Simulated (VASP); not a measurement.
Bulk ZnSe (zinc blende) strained as in a (110) film, with no vacuum or surfaces: strain along [001], the other in-plane axis held at its unstrained LDA length, normal axis and ions relaxed with LDA. Gaps from LDA in VASP (PAW), over mesh and path in the film cell's folded zone.

```csv
strain (%),gap (eV)
-1,1.254
+1,1.228
```

**Question.** Take the line through the two rows and predict the gap at -2 %.

**Answer.** The slope is -0.013 eV per cent, which gives 1.241 + (-0.013)(-2) = 1.27 eV. The run gave 1.25 eV, -0.02 eV from the line.

Runs of the series that failed, ran out of time, didn't relax or are held back are left out.

The compound is ZnSe in the zinc blende structure.
